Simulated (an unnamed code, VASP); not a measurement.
# ZrS2 (1T-ZrS2 bilayer, AB) in two plane-wave programs

Aim: how closely do two programs agree when they are given the same cell, functional and k mesh? The structure shown is the start of the unnamed-code relaxation below; VASP solves that cell, so the two are compared at the walk's first step.

Program: the unnamed code. Level of theory: plane waves, with VASP 6.6.1 beside it; PBE with D3(BJ). Results are calculated unless marked as measured.

## (1) The starting structure

The cell holds 6 atoms: 4 S and 2 Zr. Its edges and angles: a = 3.680 Å, b = 3.680 Å, c = 49.602 Å, α = 90.0°, β = 90.0°, γ = 120.0°. Vacuum lies along c.

## (2) the unnamed code: relaxation, PBE with D3(BJ)

The unnamed code runs on its default PAW (the set named soft_2) files.

The two programs are compared at the cell with which this relaxation starts, whose forces are those of its first step.

The input, input.yaml:

```yaml
crystal:
  lattice:
    - [3.68, 0.0, 0.0]
    - [-1.84, 3.1869734859, 0.0]
    - [0.0, 0.0, 49.6016082617]
  atoms:
    - { symbol: S, position: [0.6666666667, 0.3333333333, 0.4062368279] }
    - { symbol: Zr, position: [0.0, 0.0, 0.4379979365] }
    - { symbol: S, position: [0.3333333333, 0.6666666667, 0.4697590451] }
    - { symbol: S, position: [0.0, 0.0, 0.5302409549] }
    - { symbol: Zr, position: [0.3333333333, 0.6666666667, 0.5620020635] }
    - { symbol: S, position: [0.6666666667, 0.3333333333, 0.5937631721] }
  periodic: [true, true, false]
kpoints:
  mp_grid: { grid: [12, 12, 1] }
hamiltonian:
  xc: pbe
  dispersion: d3bj
scf:
  occupations: { method: fermi_dirac, width: 0.05 }
  convergence: { dr2_threshold: 1.0e-09 }
relax:
  f_tol: 0.004
  max_steps: 90
  cell: {}
output:
  write_potential: true
  write_density: true
  volumetric_format: npy
```

Command:

```
$ dft run input.yaml --threads 4 --pin off --max-ram 8192MiB --backend cpu --events-out ev --progress --plain --runs-dir out
```

Numbers of over 12 decimals in the logs are rounded to 6 here.

Output:

```text
Warning: relax.cell: scf.convergence.dr2_threshold = 1e-9 eV is looser than the 1.61051307907e-10 eV advised for a relaxation that steers and ends on the stress (1e-10 eV for each atom of the cell: 6, times the square of relax.cell.stress_2d_tol = 0.05 N/m over 19.3 Å (the atoms' height at the walk's start and 5 Å past either face), 2.590e-2 GPa, over a crystal's default 0.05). What an SCF threshold leaves in a stress goes as its square root, and in the free energy as the threshold itself, and one threshold admits the most on a small cell: [figures from the program's tests cut] Set scf.convergence.dr2_threshold to 1.61051307907e-10 eV or tighter. [rest of the remark cut]
Engine: dft, x86_64-unknown-linux-gnu
Pseudopotentials: kind: paw
Pseudopotential: S, paw, valence charge 6, recommended cutoff 420 eV (normal), S.paw
Pseudopotential: Zr, paw, valence charge 12, recommended cutoff 420 eV (normal), Zr.paw
Functional definition: PBE
  parameter kappa = 0.804
  parameter beta = 0.066725
  exchange = pbe_x(kappa = kappa, mu = beta*pi^2/3)
  correlation = pbe_c(beta = beta)
Crystal: 6 atoms, lattice volume = 581.731 Å³
Basis set: ecut = 420 eV, 11349 PW (Γ), exchange–correlation on 50×50×720 points (8 copies of the dense FFT grid, shifted against one another)
Bands: 30, of which v1, the nominal top of the filled ones, is band 24 counted from 1 (23 counted from 0)
Symmetry: 12 space group operations
Space group: P-3m1 (ITA 164), of the structure as read, at distance tolerance 8.3e-5 Å
k-points: 19 of 144
Non-local potential: S, projectors of the file, l = 0: 2, l = 1: 2, l = 2: 2
Non-local potential: Zr, projectors of the file, l = 0: 3, l = 1: 2, l = 2: 2, l = 3: 2
PAW form: soft (Blöchl's): semilocal exchange-correlation on the pseudo side does not see the compensation charge
PAW one-centre angular grid: S, 110 points (default); XC on 64 Gauss nodes
PAW one-centre angular grid: Zr, 590 points (default); XC on 64 Gauss nodes
Initial density: superposition of atomic densities (neutral atoms: chi_scale 0, normalization atom), corrected by the library's trained network
Initial wavefunctions: pseudopotential atomic-orbital guess
Functional: x = pbe(κ = 0.804, μ = 0.219515), c = pbe(β = 0.066725)
SCF iter   1: F=—  HF=-11986.603840 eV  |F-HF|=—  |Δ(HF+E_count)|=         —  Δρ=6.00e-4  dr2=8.90e-3  ethr=1.77e-3  ⟨swp⟩=10.3  Hψ=3569  notcnv=0
preconditioner: auto → Resta (q_TF=auto, 1.800 Å⁻¹)  ε∞=2.6  [insulator: Δε(μ)=0.671 eV  Ē_g=6.883 eV  σ=0.050 eV  W_gap=1.00  n_scr=28 (ndim 8)  ℏωp=8.7 eV  f_vac=0.738  D(μ)=0.00/eV (n_scr^D=0)  ε∞_Penn≈2.6  vacuum switching on, ρ_ref=3.4e-3 e/Å³]
SCF iter   2: F=—  HF=-11986.603956 eV  |F-HF|=—  |Δ(HF+E_count)|=   1.16e-4  Δρ=5.04e-4  dr2=7.63e-3  ethr=1.85e-5  ⟨swp⟩=3.4  Hψ=1446  notcnv=0  defer=8
SCF iter   3: F=—  HF=-11986.603443 eV  |F-HF|=—  |Δ(HF+E_count)|=   5.13e-4  Δρ=2.34e-4  dr2=7.32e-4  ethr=1.59e-5  ⟨swp⟩=2.0  Hψ=711  notcnv=0  defer=8
SCF iter   4: F=—  HF=-11986.604115 eV  |F-HF|=—  |Δ(HF+E_count)|=   6.73e-4  Δρ=8.31e-5  dr2=1.01e-4  ethr=1.52e-6  ⟨swp⟩=3.1  Hψ=1076  notcnv=0  defer=8
SCF iter   5: F=—  HF=-11986.604277 eV  |F-HF|=—  |Δ(HF+E_count)|=   1.62e-4  Δρ=4.05e-5  dr2=2.46e-5  ethr=2.11e-7  ⟨swp⟩=3.1  Hψ=1113  notcnv=0  defer=8
SCF iter   6: F=—  HF=-11986.604332 eV  |F-HF|=—  |Δ(HF+E_count)|=   5.47e-5  Δρ=1.40e-5  dr2=1.77e-6  ethr=5.12e-8  ⟨swp⟩=3.0  Hψ=1029  notcnv=0  defer=8
SCF iter   7: F=—  HF=-11986.604392 eV  |F-HF|=—  |Δ(HF+E_count)|=   5.96e-5  Δρ=5.16e-6  dr2=1.72e-7  ethr=3.70e-9  ⟨swp⟩=2.8  Hψ=1111  notcnv=0  defer=8
SCF iter   8: F=—  HF=-11986.604392 eV  |F-HF|=—  |Δ(HF+E_count)|=   7.18e-7  Δρ=7.48e-7  dr2=3.71e-9  ethr=3.58e-10  ⟨swp⟩=3.3  Hψ=1152  notcnv=0  defer=8
SCF iter   9: F=-11986.604392 eV  HF=-11986.604392 eV  |F-HF|=4.06e-9  |Δ(HF+E_count)|=   1.39e-9  Δρ=2.79e-7  dr2=3.54e-10  ethr=2.08e-12  ⟨swp⟩=12.1  Hψ=4756  notcnv=0
SCF 1 converged in 9 iterations: F = -11986.604392 eV  dr2 = 3.54e-10
  greatest PAW one-centre occupation: 0.995 electrons in one spin orbital (limit 2), on the Zr atom at site 4 (counted from 0), in its partial waves of l = 0
relax step   1: F+E_penalty+E_count = -11986.60439233 eV  Δ(F+E_penalty+E_count) = +0.000e0 eV  max|allowed force component| = 1.369e0 eV/Å  Δτ_max = 0.0000 Å  P = -7.465 N/m  Ω = 581.731 Å³  fix = [c, alpha, beta]  reactions: c +0.000 N/m  (9 SCF iters, accepted)
[...]
relax step   6: F+E_penalty+E_count = -11986.99608191 eV  Δ(F+E_penalty+E_count) = -9.687e-5 eV  max|allowed force component| = 1.531e-3 eV/Å  Δτ_max = 0.0059 Å  P = -0.028 N/m  Ω = 570.925 Å³  energy of the carried Pulay correction = +2.173e-4 eV  fix = [c, alpha, beta]  reactions: c -0.000 N/m  (7 SCF iters, accepted)
[...]
relax step   7: F+E_penalty+E_count = -11986.99583800 eV  Δ(F+E_penalty+E_count) = +2.439e-4 eV  max|allowed force component| = 1.553e-3 eV/Å  Δτ_max = 0.0000 Å  P = -0.027 N/m  Ω = 570.925 Å³  fix = [c, alpha, beta]  reactions: c -0.000 N/m  stress off target by 2.66e-2 N/m on what of the cell is left free  SCF on the basis re-selected at this cell (its energy is not comparable with the rows above)  (5 SCF iters)
basis re-selected at this cell: Δ(F+E_penalty+E_count) = +2.439e-4 eV, ΔP = +0.002 N/m vs the last step (what re-selecting the basis moved, of the pressure what is left beyond the Pulay correction that the steps carried, after the strain that the cell walked since its last selection, with what the two solves' SCF thresholds leave and, on support functions, any second-order correction that the steps lacked; it is no m [...]
WARN: The output density's exchange-correlation potential varies sharply where the density is thin. Do not read a vacuum level from v_tot or v_xc, or from such a field of the output density. On a cell that repeats whose density bears no net charge and no dipole along the vacuum's axis use v_es (v_loc + v_h of the components); under efield.dipole_correction with no amplitude use v_es + v_field, which holds any externa [...]
SCF converged after 5 iterations
Free energy (F): -11986.995838 eV
Harris-Foulkes:  -11986.995838 eV  (|F-HF|=9.28e-11)
Internal energy: -11986.995833 eV  (E = F + TS)
E sigma→0 (E₀):  -11986.995835 eV
Entropy (-TS):   -0.000005 eV (-0.001 meV/atom)
Fermi energy:    -5.930965 eV
--- Per-component energies (eV) ---
  E_band       = -970.947345
  E_kinetic    = 1094.106813
  E_local      = -161015.473280  (includes V_loc(G=0)·N_el)
  E_nonlocal   = 269.243149
  E_hartree    = 79796.902523
  E_xc         = -713.963923
  E_vxc        = -734.199423  (∫ρ·V_xc dr)
  E_paw        = -8307.694244  (= ΣΔE_a)
  E_vpaw       = -178.432080  (= ΣTr[D̂ρ^β])
  E_aug_tail   = 0.000054  (compensation charges beyond the density's cutoff)
  E_ewald      = 76891.653520
  E_disp       = -1.770446  (pairwise vdW)
  E_smearing   = -0.000005  (= −TS)
  E_closure    = -0.000000  (closes the sum)
  Σ components = -11986.995838   (vs F -11986.995838, Δ=0.00e0)
--- Forces (eV/Å), atoms counted from 1 ---
  atom   1  S     -0.00000000    -0.00000000     0.00056279
  atom   2  Zr    -0.00000000     0.00000000     0.00155328
  atom   3  S     -0.00000000     0.00000000    -0.00132991
  atom   4  S     -0.00000000    -0.00000000     0.00132991
  atom   5  Zr    -0.00000000    -0.00000000    -0.00155328
  atom   6  S     -0.00000000     0.00000000    -0.00056279
  max |Σ_I F_I| component: 7.46e-17 eV/Å
--- 2D stress c σ (N/m, compression-positive) ---
       -0.026574      -0.000000      -0.000000
       -0.000000      -0.026574      -0.000000
       -0.000000      -0.000000      -0.000000
  P = ½ c Tr σ = -0.0266 N/m
--- Band table (eV; the first three rows and the last of 19) ---
  k-point 0: bands = [... 20 lower, -6.4613, -6.4613, -6.3823, -6.3823, -4.7330, -4.7330, -4.7191, -4.7191, ... 2 higher]
  k-point 1: bands = [... 20 lower, -6.8520, -6.6695, -6.6525, -6.5841, -4.6779, -4.6364, -4.4925, -4.4583, ... 2 higher]
  k-point 2: bands = [... 20 lower, -7.0577, -7.0415, -6.9484, -6.5896, -4.7820, -4.6662, -4.0115, -3.9630, ... 2 higher]
  k-point 18: bands = [... 20 lower, -8.2608, -8.2436, -7.8054, -7.8054, -3.9700, -3.9700, -3.3143, -3.2278, ... 2 higher]
  the weakly bound empty levels are not read free of the cell's end (no_gap_told)
--- Relaxed structure (6 steps of the walk, 6 accepted, 1 SCFs on fresh bases) ---
  F+E_penalty+E_count = -11986.99583800 eV   max|allowed force component| = 1.553e-3 eV/Å   (the final SCF, on the basis selected at the relaxed cell)
  cell:  # Å, volume = 570.9250 Å³
    - [3.645662, 0.0, 0]
    - [-1.822831, 3.157236, 0]
    - [0, 0, 49.6016082617]
  atoms:
    - { symbol: S, position: [0.666667, 0.333333, 0.411191] }
    - { symbol: Zr, position: [0, 0, 0.440614] }
    - { symbol: S, position: [0.333333, 0.666667, 0.469958] }
    - { symbol: S, position: [0, 0, 0.530042] }
    - { symbol: Zr, position: [0.333333, 0.666667, 0.559386] }
    - { symbol: S, position: [0.666667, 0.333333, 0.588809] }
```

The job ended after 2.1 min (4 threads of Intel Xeon at 2.50GHz (Skylake/Cascade Lake), shared host; peak memory 1.2 GiB).

The column dr2 measures how far the density is from self-consistency, as an energy; F and HF (Harris–Foulkes) agree once it is small.

## (3) VASP: single point, PBE with D3(BJ), start cell

The same cell, functional, mesh and smearing now go to VASP, with its own data sets.

Lines of VASP's logs that name or quote its potential files are left out.

The input, INCAR:

```
SYSTEM = ZrS2
PREC = Accurate
ENCUT = 400
EDIFF = 1E-06
NELM = 120
ISMEAR = -1
SIGMA = 0.05
LREAL = .FALSE.
ALGO = Normal
GGA = PE
IVDW = 12
NBANDS = 30
LASPH = .TRUE.
LORBIT = 11
LWAVE = .FALSE.
LCHARG = .FALSE.
ISIF = 2
LDIPOL = .TRUE.
IDIPOL = 3
DIPOL = 0.5 0.5 0.5
LVHAR = .TRUE.
GGA_COMPAT = .FALSE.
EFERMI = MIDGAP
NELMDL = -8
KPAR = 2
```

The input, POSCAR:

```
ZrS2
1.0
    3.6800000000      0.0000000000      0.0000000000
   -1.8400000000      3.1869730000      0.0000000000
    0.0000000000      0.0000000000     49.6016080000
S Zr
4 2
Direct
    0.6666667712      0.3333333856      0.4062368301
    0.3333334379      0.6666667189      0.4697590449
    0.0000001045      0.0000000523      0.5302409551
    0.6666667712      0.3333333856      0.5937631699
    0.0000001045      0.0000000523      0.4379979375
    0.3333334379      0.6666667189      0.5620020625
```

The input, KPOINTS:

```
Automatic mesh
0
Gamma
12 12 1
0 0 0
```

Potentials, in the order of the species: S and Zr_sv (PBE family, release 64).

Command:

```
$ mpirun -np 2 vasp_std
```

Output:

```text
[banner, memory and clock lines left out]
running    2 mpi-ranks, on    1 nodes
 distrk:  each k-point on    1 cores,    2 groups
 distr:  one band on    1 cores,    1 groups

 POSCAR found type information on POSCAR S Zr
 POSCAR found :  2 types and       6 ions
 LDA part: xc-table for (Slater+PW92), standard interpolation
 POSCAR, INCAR and KPOINTS ok, starting setup
 FFT: planning ... GRIDC
 FFT: planning ... GRID_SOFT
 FFT: planning ... GRID
 WAVECAR not read
 entering main loop
       N       E                     dE             d eps       ncg     rms          rms(c)
DAV:   1     0.405097790277E+03    0.40510E+03   -0.17429E+04  1420   0.978E+02
DAV:   2     0.105260745532E+02   -0.39457E+03   -0.38625E+03  1658   0.261E+02
DAV:   3    -0.432690332426E+02   -0.53795E+02   -0.53319E+02  1574   0.927E+01
DAV:   4    -0.470350542919E+02   -0.37660E+01   -0.37576E+01  1828   0.225E+01
DAV:   5    -0.471769346400E+02   -0.14188E+00   -0.14182E+00  1698   0.376E+00
DAV:   6    -0.471794880988E+02   -0.25535E-02   -0.25533E-02  1670   0.608E-01
DAV:   7    -0.471795832529E+02   -0.95154E-04   -0.95151E-04  1770   0.107E-01
DAV:   8    -0.471795878119E+02   -0.45590E-05   -0.45590E-05  1758   0.228E-02    0.192E+01
DAV:   9    -0.425899026691E+02    0.45897E+01   -0.17551E+01  1266   0.182E+01    0.103E+01
DAV:  10    -0.424946493353E+02    0.95253E-01   -0.17962E+00  1648   0.570E+00    0.412E+00
DAV:  11    -0.425088744911E+02   -0.14225E-01   -0.25055E-01  1472   0.226E+00    0.127E+00
DAV:  12    -0.425100872154E+02   -0.12127E-02   -0.21943E-02  1484   0.837E-01    0.802E-01
DAV:  13    -0.425098615453E+02    0.22567E-03   -0.48172E-03  1542   0.443E-01    0.287E-01
DAV:  14    -0.425096584448E+02    0.20310E-03   -0.65527E-04  1356   0.144E-01    0.949E-02
[...]
DAV:  21    -0.425098857185E+02   -0.35664E-04   -0.79969E-07   792   0.408E-03    0.389E-03
DAV:  22    -0.425099164017E+02   -0.30683E-04   -0.11968E-06   912   0.316E-03    0.276E-03
DAV:  23    -0.425099317542E+02   -0.15352E-04   -0.29170E-07   734   0.201E-03    0.219E-03
DAV:  24    -0.425099457541E+02   -0.14000E-04   -0.37836E-07   756   0.154E-03    0.927E-04
DAV:  25    -0.425099495239E+02   -0.37698E-05   -0.86201E-08   612   0.866E-04    0.507E-04
DAV:  26    -0.425099526166E+02   -0.30927E-05   -0.88739E-08   668   0.787E-04    0.228E-04
DAV:  27    -0.425099538799E+02   -0.12633E-05   -0.41831E-08   570   0.521E-04    0.292E-04
DAV:  28    -0.425099543124E+02   -0.43244E-06   -0.17389E-08   570   0.352E-04
   1 F= -.44184070E+02 E0= -.44184044E+02  d E =-.518914E-04
```

Parts of OUTCAR (step 3):

```text
ion  position               nearest neighbor table
   1  0.667  0.333  0.406-   5 2.64   5 2.64   5 2.64
   2  0.333  0.667  0.470-   5 2.64   5 2.64   5 2.64
   3  0.000  0.000  0.530-   6 2.64   6 2.64   6 2.64
   4  0.667  0.333  0.594-   6 2.64   6 2.64   6 2.64
   5  0.000  0.000  0.438-   2 2.64   1 2.64   1 2.64   2 2.64   1 2.64   2 2.64
   6  0.333  0.667  0.562-   3 2.64   4 2.64   4 2.64   3 2.64   4 2.64   3 2.64

  LATTYP: Found a hexagonal cell.
 ALAT       =     3.6800000000
 C/A-ratio  =    13.4786978261

 Subroutine GETGRP returns: Found 12 space group operations
 (whereof  6 operations were pure point group operations)

The static configuration has the point symmetry C_3v.
 The point group associated with its full space group is D_3d.

 Found     19 irreducible k-points:

   k-points           NKPTS =     19   k-points in BZ     NKDIM =     19   number of bands    NBANDS=     30

   dimension x,y,z NGX =    24 NGY =   24 NGZ =  324
   dimension x,y,z NGXF=    48 NGYF=   48 NGZF=  648

   ENCUT  =  400.0 eV  29.40 Ry    5.42 a.u.   6.00  6.00 80.89*2*pi/ulx,y,z

   NELECT =      48.0000    total number of electrons

 k-points in reciprocal lattice and weights: Automatic mesh
   0.00000000  0.00000000  0.00000000       0.007
   0.08333333  0.00000000  0.00000000       0.042
   0.16666667  0.00000000  0.00000000       0.042
   0.25000000  0.00000000  0.00000000       0.042
   0.33333333  0.00000000  0.00000000       0.042
   0.41666667  0.00000000  0.00000000       0.042
   0.50000000  0.00000000  0.00000000       0.021
   0.08333333  0.08333333  0.00000000       0.042
   0.16666667  0.08333333  0.00000000       0.083
[...]
0.33333333  0.25000000  0.00000000       0.083
   0.33333333  0.33333333  0.00000000       0.014

 dipolmoment           0.000000      0.000000      0.000000 electrons x Angstroem

 average (electrostatic) potential at core
       1 -94.1943       2 -94.2147       3 -94.2148       4 -94.1943       5 -88.0195
       6 -88.0195

 E-fermi :  -3.4375

 k-point     1 :       0.0000    0.0000    0.0000
  band No.  band energies     occupation
    ...
     20      -4.3064      2.00000
     21      -3.8321      1.99925
     22      -3.8321      1.99925
     23      -3.7562      1.99660
     24      -3.7562      1.99660
     25      -2.1790      0.00000
     26      -2.1790      0.00000
     27      -2.1661      0.00000
     28      -2.1661      0.00000
     29      -1.7383      0.00000
    ...

 k-point     2 :       0.0833    0.0000    0.0000
  band No.  band energies     occupation
    ...
     20      -4.3472      2.00000
     21      -4.2054      2.00000
     22      -4.1659      2.00000
     23      -4.0152      1.99998
     24      -3.9341      1.99990
     25      -2.1657      0.00000
     26      -2.1275      0.00000
     27      -1.9753      0.00000
     28      -1.9471      0.00000
     29      -1.6352      0.00000
    ...

 k-point     3 :       0.1667    0.0000    0.0000
  band No.  band energies     occupation
    ...
     20      -5.1355      2.00000
     21      -4.5710      2.00000
     22      -4.3491      2.00000
     23      -4.2604      2.00000
     24      -4.1742      2.00000
     25      -2.3354      0.00000
     26      -2.2405      0.00000
     27      -1.5659      0.00000
     28      -1.5251      0.00000
     29      -1.3615      0.00000
    ...

 Edisp (eV)   -1.67412

  Total      -5.53163    -5.53162    -8.78806     0.00000     0.00000     0.00000
  in kB     -15.23496   -15.23496   -24.20370     0.00000     0.00000     0.00000
  external pressure =      -18.22 kB  Pullay stress =        0.00 kB

  energy-cutoff  :      400.00
  volume of cell :      581.73
      direct lattice vectors                 reciprocal lattice vectors
     3.680000000  0.000000000  0.000000000     0.271739130  0.156888684  0.000000000
    -1.840000000  3.186973000  0.000000000     0.000000000  0.313777368  0.000000000
     0.000000000  0.000000000 49.601608000     0.000000000  0.000000000  0.020160637

 POSITION                                       TOTAL-FORCE (eV/Angst)
 -----------------------------------------------------------------------------------
      1.84000      1.06232     20.15000        -0.000000      0.000000      1.357840
      0.00000      2.12465     23.30080        -0.000000     -0.000000     -1.362928
      0.00000      0.00000     26.30080         0.000000      0.000000      1.362928
      1.84000      1.06232     29.45161        -0.000000      0.000000     -1.357840
      0.00000      0.00000     21.72540         0.000000      0.000000      0.027466
      0.00000      2.12465     27.87621        -0.000000      0.000000     -0.027466
 -----------------------------------------------------------------------------------
    total drift:                               -0.001579     -0.000912     -0.000221

  FREE ENERGIE OF THE ION-ELECTRON SYSTEM (eV)
  ---------------------------------------------------
  free  energy   TOTEN  =       -44.1840700711 eV

  energy  without entropy=      -44.1840181796  energy(sigma->0) =      -44.18404413

 vacuum level on the upper side and lower side of the slab         2.590         2.590

 total charge
# of ion       s       p       d       tot
------------------------------------------
    1        1.348   2.362   0.000   3.710
    2        1.350   2.361   0.000   3.711
    3        1.350   2.361   0.000   3.711
    4        1.348   2.362   0.000   3.710
    5        2.163   6.008   1.361   9.532
    6        2.163   6.008   1.361   9.532
--------------------------------------------------
tot          9.721  21.462   2.723  33.905

[... 3 further parts left out ...]
```

## (4) Side by side

Known differences besides the potentials themselves: the unnamed code cuts the interaction across the vacuum, VASP repeats the sheet with a dipole correction (LDIPOL); the cutoff is 420 eV in the unnamed code and 400 eV in VASP. Total energies have different zeros and are not compared.

Forces (eV/Å; atoms numbered as in POSCAR):

```csv
atom,"unnamed code x, y, z","VASP x, y, z"
S1,"0.000, 0.000, 1.365","0.000, 0.000, 1.358"
S2,"0.000, 0.000, -1.369","0.000, 0.000, -1.363"
S3,"0.000, 0.000, 1.369","0.000, 0.000, 1.363"
S4,"0.000, 0.000, -1.365","0.000, 0.000, -1.358"
Zr5,"0.000, 0.000, 0.027","0.000, 0.000, 0.027"
Zr6,"0.000, 0.000, -0.027","0.000, 0.000, -0.027"
```

The forces differ by 3.2 meV/Å r.m.s., which is 0.5 % of the r.m.s. force of 0.641 eV/Å (both taken over all components). Where the cell holds vacuum, a pressure given here is an average over it and none of the material.

## (5) Outcome

```yaml
r_m_s_force_difference_single_point_pbe_with_d3_bj_start_cell: 0.49 % of the r.m.s. force
```

**Reading.** The r.m.s. force difference is 0.49 % of the r.m.s. force (single point, PBE with D3(BJ), start cell), within the 3 % picked in this series as the mark of a large difference. How closely two codes agree says nothing of how well the functional describes the real material.

[Lines on the potential files, build, host, timing and source positions are cut from VASP's logs without a mark.]

[Logs are printed without paths, hosts, clocks, repeated set-up lines and the standing remarks that a program may print on its own settings, such as how far it seeks lower states.]

[Hosts, paths, dates, database ids (printed as entryN), source tags and the programs' standing remarks are cut or masked in the printed files.]

[VASP runs that did not converge can be left out without a line of their own.]
